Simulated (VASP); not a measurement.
```yaml
crystal:
  lattice:
    - [0.00000, 2.29828, 2.30392]
    - [2.37110, 0.00000, 2.30392]
    - [2.37110, 2.29828, 0.00000]
  atoms:
    - { symbol: Hf, position: [0.00000, 0.00000, 0.00000] }
    - { symbol: C, position: [0.48286, 0.51714, 0.51714] }
```

These are PBE GGA, VASP's PBE PAW potentials (set 64) (plane waves; VASP) values and carry that method's errors. Settings: 520 eV cut-off, 12×12×12 Γ-centred mesh, first-order Methfessel-Paxton smearing of 0.10 eV, potentials Hf_pv C.

### Question
Give the force on each atom (eV/Å).

### Answer

| atom | Fx | Fy | Fz |
|---|---|---|---|
| Hf1 | 0.460 | 0.000 | 0.000 |
| C2 | -0.460 | 0.000 | 0.000 |

### Question
Give the stress tensor in GPa (positive for a compressed cell).

### Answer

```
-5.96   0.00   0.00
 0.00   4.55   0.00
 0.00   0.00   3.54
```
The pressure is its mean diagonal, 0.71 GPa.

The compound is HfC in the rock salt structure. The cell was not relaxed at this level, atoms are displaced from their ideal sites.
